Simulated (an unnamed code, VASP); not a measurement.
# Cross-check of NiS2 (1T-NiS2 bilayer, AA) between VASP and the unnamed code, part 2 of 2

Aim: how closely do two programs agree when they are given the same cell, functional and k mesh? Of the first pair: The structure shown is the start of the unnamed-code relaxation below; VASP solves that cell, so the two are compared at the walk's first step.

VASP 6.6.1 and the unnamed code.

So far: Set-up; the unnamed code: relaxation, PBE with D3(BJ); VASP: single point, PBE with D3(BJ), start cell, pair 1.

### 3. VASP: single point, PBE with D3(BJ), start cell, pair 1 (continued)

Level of this step: PBE with D3(BJ), no spin polarisation; plane waves and PAW (S, Ni) (VASP).

Numbers of over 12 decimals in the logs are rounded to 6 here.

OUTCAR, selected parts (step 3):

```text
ion  position               nearest neighbor table
   1  0.667  0.333  0.422-   5 2.19   5 2.19   5 2.19
   2  0.333  0.667  0.467-   5 2.19   5 2.19   5 2.19
   3  0.667  0.333  0.533-   6 2.19   6 2.19   6 2.19
   4  0.333  0.667  0.578-   6 2.19   6 2.19   6 2.19
   5  0.000  0.000  0.444-   1 2.19   2 2.19   1 2.19   1 2.19   2 2.19   2 2.19
   6  0.000  0.000  0.556-   3 2.19   4 2.19   3 2.19   3 2.19   4 2.19   4 2.19

  LATTYP: Found a hexagonal cell.
 ALAT       =     3.3500000000
 C/A-ratio  =    13.4850223881

 Subroutine GETGRP returns: Found 12 space group operations
 (whereof 12 operations were pure point group operations)

The static configuration has the point symmetry D_3d.

 Found     19 irreducible k-points:

   k-points           NKPTS =     19   k-points in BZ     NKDIM =     19   number of bands    NBANDS=     28

   dimension x,y,z NGX =    28 NGY =   28 NGZ =  336
   dimension x,y,z NGXF=    56 NGYF=   56 NGZF=  672

   ENCUT  =  520.0 eV  38.22 Ry    6.18 a.u.   6.23  6.23 84.00*2*pi/ulx,y,z

   NELECT =      44.0000    total number of electrons

 k-points in reciprocal lattice and weights: Automatic mesh
   0.00000000  0.00000000  0.00000000       0.007
   0.08333333 -0.00000000  0.00000000       0.042
   0.16666667 -0.00000000  0.00000000       0.042
   0.25000000 -0.00000000  0.00000000       0.042
   0.33333333 -0.00000000  0.00000000       0.042
   0.41666667 -0.00000000  0.00000000       0.042
   0.50000000 -0.00000000  0.00000000       0.021
   0.08333333  0.08333333  0.00000000       0.042
   0.16666667  0.08333333  0.00000000       0.083
[...]
0.33333333  0.25000000  0.00000000       0.083
   0.33333333  0.33333333  0.00000000       0.014

 dipolmoment           0.000000      0.000000     -0.000007 electrons x Angstroem

 average (electrostatic) potential at core
       1 -95.0003       2 -95.0744       3 -95.0745       4 -95.0004       5 -95.4639
       6 -95.4640

 E-fermi :  -2.6041

 k-point     1 :       0.0000    0.0000    0.0000
  band No.  band energies     occupation
    ...
     18      -3.4662      2.00000
     19      -3.4662      2.00000
     20      -3.4196      2.00000
     21      -3.4195      2.00000
     22      -2.9240      1.99668
     23      -1.3087      0.00000
     24      -1.3087      0.00000
     25      -1.2290      0.00000
     26      -1.2290      0.00000
     27       1.9489      0.00000
    ...

 k-point     2 :       0.0833   -0.0000    0.0000
  band No.  band energies     occupation
    ...
     18      -3.6956      2.00000
     19      -3.6259      2.00000
     20      -3.5884      2.00000
     21      -3.5323      2.00000
     22      -2.7899      1.95258
     23      -1.6252      0.00000
     24      -1.5017      0.00000
     25      -1.3335      0.00000
     26      -1.2401      0.00000
     27       2.1344      0.00000
    ...

 k-point     3 :       0.1667   -0.0000    0.0000
  band No.  band energies     occupation
    ...
     18      -3.9522      2.00000
     19      -3.9342      2.00000
     20      -3.8695      2.00000
     21      -3.3900      2.00000
     22      -2.6608      1.51359
     23      -2.2463      0.00156
     24      -2.0855      0.00006
     25      -1.3564      0.00000
     26      -1.2319      0.00000
     27       2.4971      0.00000
    ...

 Edisp (eV)   -1.76749

  Total       5.23786     5.23786     6.76467    -0.00000    -0.00000    -0.00000
  in kB      19.11383    19.11383    24.68543    -0.00000    -0.00000    -0.00000
  external pressure =       20.97 kB  Pullay stress =        0.00 kB

  energy-cutoff  :      520.00
  volume of cell :      439.05
      direct lattice vectors                 reciprocal lattice vectors
     3.350000000  0.000000000  0.000000000     0.298507463  0.172343370  0.000000000
    -1.675000000  2.901185000  0.000000000     0.000000000  0.344686740  0.000000000
     0.000000000  0.000000000 45.174825000     0.000000000  0.000000000  0.022136223

 POSITION                                       TOTAL-FORCE (eV/Angst)
 -----------------------------------------------------------------------------------
      1.67500      0.96706     19.05000         0.000000      0.000000     -1.893514
      0.00000      1.93412     21.08741         0.000000      0.000000      1.867285
      1.67500      0.96706     24.08741        -0.000000     -0.000000     -1.867285
      0.00000      1.93412     26.12482        -0.000000     -0.000000      1.893514
      0.00000      0.00000     20.06871        -0.000000     -0.000000      0.198159
      0.00000      0.00000     25.10612        -0.000000     -0.000000     -0.198159
 -----------------------------------------------------------------------------------
    total drift:                               -0.000000      0.000000     -0.001137

  FREE ENERGIE OF THE ION-ELECTRON SYSTEM (eV)
  ---------------------------------------------------
  free  energy   TOTEN  =       -29.9499537775 eV

  energy  without entropy=      -29.9385508762  energy(sigma->0) =      -29.94425233

 vacuum level on the upper side and lower side of the slab         2.621         2.621

 total charge
# of ion       s       p       d       tot
------------------------------------------
    1        1.371   2.297   0.000   3.669
    2        1.374   2.290   0.000   3.664
    3        1.374   2.290   0.000   3.664
    4        1.371   2.297   0.000   3.669
    5        0.532   0.802   8.378   9.712
    6        0.532   0.802   8.378   9.712
--------------------------------------------------
tot          6.555  10.779  16.755  34.089

[... 3 further parts left out ...]
```

This run has no spin polarisation, so a moment on Ni, if there is one, isn't seen.

### 4. Comparison

Known differences besides the potentials themselves: the unnamed code cuts the interaction across the vacuum, VASP repeats the sheet with a dipole correction (LDIPOL); the data sets hold 60 valence electrons in the unnamed code (on its default PAW (the set named soft_2) files) and 44 in VASP; the cutoff is 420 eV in the unnamed code and 520 eV in VASP. Total energies have different zeros and are not compared.

Forces (eV/Å; atoms numbered as in POSCAR):

```
atom       unnamed x, y, z          VASP x, y, z
  S1  0.000, 0.000, -1.939  0.000, 0.000, -1.894
  S2   0.000, 0.000, 1.909   0.000, 0.000, 1.867
  S3  0.000, 0.000, -1.909  0.000, 0.000, -1.867
  S4   0.000, 0.000, 1.939   0.000, 0.000, 1.894
 Ni5   0.000, 0.000, 0.199   0.000, 0.000, 0.198
 Ni6  0.000, 0.000, -0.199  0.000, 0.000, -0.198
```

The forces differ by 21 meV/Å r.m.s., which is 2.3 % of the r.m.s. force of 0.889 eV/Å (both taken over all components). Where the cell holds vacuum, a pressure given here is an average over it and none of the material.

### 5. The unnamed code: relaxation, PBE with D3(BJ)

This run makes the geometry at which the two programs are then compared.

The structure compared here is the end of the unnamed-code relaxation.

This is the run of step 2 again, met here at its other cell.

### 6. VASP: single point, PBE with D3(BJ), relaxed cell, pair 2

The same cell, functional, mesh and smearing now go to VASP, with its own data sets.

INCAR reads:

```
SYSTEM = NiS2
PREC = Accurate
ENCUT = 520
EDIFF = 1E-06
NELM = 120
ISMEAR = -1
SIGMA = 0.05
LREAL = .FALSE.
ALGO = Normal
GGA = PE
IVDW = 12
NBANDS = 28
LASPH = .TRUE.
LORBIT = 11
LWAVE = .FALSE.
LCHARG = .FALSE.
ISIF = 2
LDIPOL = .TRUE.
IDIPOL = 3
DIPOL = 0.5 0.5 0.5
LVHAR = .TRUE.
GGA_COMPAT = .FALSE.
NELMDL = -8
KPAR = 2
```

POSCAR reads:

```
NiS2
1.0
    3.3407205607      0.0000000000      0.0000000000
   -1.6703602803      2.8931488725      0.0000000000
    0.0000000000      0.0000000000     45.1748254793
S Ni
4 2
Direct
    0.6666666667      0.3333333333      0.4243244083
    0.3333333333      0.6666666667      0.4758989827
    0.6666666667      0.3333333333      0.5241010173
    0.3333333333      0.6666666667      0.5756755917
    0.0000000000      0.0000000000      0.4505536814
    0.0000000000      0.0000000000      0.5494463186
```

KPOINTS reads:

```
Automatic mesh
0
Gamma
12 12 1
0 0 0
```

The projector-augmented-wave data sets are S and Ni (PBE family, release 64).

On the command line:

```
$ mpirun -np 2 vasp_std
```

Log:

```text
[... set-up lines as in an earlier step ...]
 entering main loop
       N       E                     dE             d eps       ncg     rms          rms(c)
DAV:   1     0.350201858441E+03    0.35020E+03   -0.15651E+04  1064   0.120E+03
DAV:   2     0.252944561329E+02   -0.32491E+03   -0.30849E+03  1396   0.274E+02
DAV:   3    -0.314263278888E+02   -0.56721E+02   -0.55057E+02  1396   0.123E+02
DAV:   4    -0.344783089756E+02   -0.30520E+01   -0.28073E+01  1360   0.299E+01
[...]
DAV:  31    -0.286793749761E+02   -0.27144E-05   -0.15429E-07   724   0.307E-03    0.382E-03
DAV:  32    -0.286793774284E+02   -0.24522E-05   -0.26515E-07   692   0.428E-03    0.767E-04
DAV:  33    -0.286793777162E+02   -0.28786E-06   -0.58426E-08   696   0.278E-03
   1 F= -.30575159E+02 E0= -.30566102E+02  d E =-.181150E-01
```

Parts of OUTCAR (step 6):

```text
 Edisp (eV)   -1.89578

  Total      -0.11262    -0.11262    -0.10650    -0.00000     0.00000     0.00000
  in kB      -0.41324    -0.41324    -0.39081    -0.00000     0.00000     0.00000
  external pressure =       -0.41 kB  Pullay stress =        0.00 kB

 POSITION                                       TOTAL-FORCE (eV/Angst)
 -----------------------------------------------------------------------------------
      1.67036      0.96438     19.16878        -0.000000      0.000000      0.019951
     -0.00000      1.92877     21.49865        -0.000000      0.000000     -0.004616
      1.67036      0.96438     23.67617         0.000000     -0.000000      0.004616
     -0.00000      1.92877     26.00604         0.000000      0.000000     -0.019951
      0.00000      0.00000     20.35368        -0.000000      0.000000     -0.010527
      0.00000      0.00000     24.82114        -0.000000     -0.000000      0.010527
 -----------------------------------------------------------------------------------
    total drift:                               -0.000000     -0.000000      0.000000

  FREE ENERGIE OF THE ION-ELECTRON SYSTEM (eV)
  ---------------------------------------------------
  free  energy   TOTEN  =       -30.5751591612 eV

  energy  without entropy=      -30.5570441943  energy(sigma->0) =      -30.56610168

[... 1 part as in an earlier step ...]

[... 2 further parts left out ...]
[key lines of the parts left out:]
E-fermi :  -2.8344
```

### 7. Side by side

What differs besides the data sets and the points named for the pairs above, as far as they apply: the data sets hold 60 valence electrons in the unnamed code (on its default PAW (the set named soft_2) files) and 44 in VASP. Total energies have different zeros and are not compared.

The largest component of a force difference here is 20 meV/Å. Where the cell holds vacuum, a pressure given here is an average over it and none of the material.

### 8. Outcome

| Item | Value |
| --- | --- |
| r.m.s. force difference (single point, PBE with D3(BJ), start cell, pair 1) | 2.3 % of the r.m.s. force |
| r.m.s. force difference (single point, PBE with D3(BJ), relaxed cell, pair 2) | 7.8 meV/Å |

What this shows: The r.m.s. force difference is 2.3 % of the r.m.s. force (single point, PBE with D3(BJ), start cell, pair 1), within the 3 % picked in this series as the mark of a large difference. The data sets hold unlike numbers of valence electrons (60 in the unnamed code and 44 in VASP), so part of the differences may come from the potentials. Such differences can come from data sets, numerical settings and the points named under the comparisons, not from the functional's error against experiment.

[Lines on the potential files, build, host, timing and source positions are cut from VASP's logs without a mark.]

[Logs are printed without paths, hosts, clocks, repeated set-up lines and the standing remarks that a program may print on its own settings, such as how far it seeks lower states.]

[Hosts, paths, dates, database ids (printed as entryN), source tags and the programs' standing remarks are cut or masked in the printed files.]

[VASP runs that did not converge can be left out without a line of their own.]
